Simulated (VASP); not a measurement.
All values below come from PW91 GGA, VASP's PBE PAW potentials (set 64) (plane waves; VASP).

The input files of a VASP run:

INCAR:
```
# general
SYSTEM  = HgS
PREC    = Accurate
ENCUT   = 520   # plane-wave cut-off (eV)
LREAL   = F   # projection in real space or not
LASPH   = T   # aspherical one-centre terms

# electronic loop
EDIFF   = 1E-7
NELM    = 100
ALGO    = Normal   # blocked Davidson
LMAXMIX = 6   # l cut-off of mixed one-centre charges

# smearing
ISMEAR  = 1   # Methfessel-Paxton
SIGMA   = 0.1

# functional
GGA     = 91

# ions
ISIF    = 2

# output
LWAVE   = F
LCHARG  = F
```

File POSCAR:
```
HgS
1
    0.0000000000     2.9718390888     2.9718390888
    2.9718390888     0.0000000000     2.9718390888
    2.9718390888     2.9718390888     0.0000000000
Hg S
1 1
Direct
  0.0000000000   0.0000000000   0.0000000000
  0.2500000000   0.2500000000   0.2500000000
```

KPOINTS:
```
Regular mesh
0
G
11 11 11
```

POTCAR, in this order: Hg S (PBE.64 set). Program: vasp_std.

Unless said otherwise, spin-orbit coupling is left out, though it shifts the bands of the heavy elements here.

Task: Predict the energy per atom (σ→0), pressure, band gap (on the k-mesh).

Result: 
| Quantity | Result |
|---|---|
| energy per atom (σ→0) | -2.303 eV/atom |
| band gap (on the k-mesh) | none (metal, semimetal or under 0.01 eV) |
| pressure | 1.74 GPa |

### OSZICAR
```
...
DAV:   6    -0.461124917161E+01    0.50769E+00   -0.11396E+00  2174   0.170E+01    0.731E+00
DAV:   7    -0.460789148438E+01    0.33577E-02   -0.20114E-01  1486   0.372E+00    0.369E+00
DAV:   8    -0.460574578864E+01    0.21457E-02   -0.22817E-02  1611   0.224E+00    0.315E-01
DAV:   9    -0.460512702838E+01    0.61876E-03   -0.37419E-03  1686   0.103E+00    0.956E-02
DAV:  10    -0.460516979638E+01   -0.42768E-04   -0.31338E-04  1546   0.198E-01    0.753E-02
DAV:  11    -0.460517275326E+01   -0.29569E-05   -0.17221E-05  1741   0.336E-02    0.773E-02
DAV:  12    -0.460517270059E+01    0.52666E-07   -0.67056E-07  1586   0.637E-03
   1 F= -.46051727E+01 E0= -.46052181E+01  d E =0.136169E-03
```

The compound is HgS in the zinc blende structure, metacinnabar; cinnabar is the stable form. This cell is one point of a volume scan, at 0.97 of the reference volume.
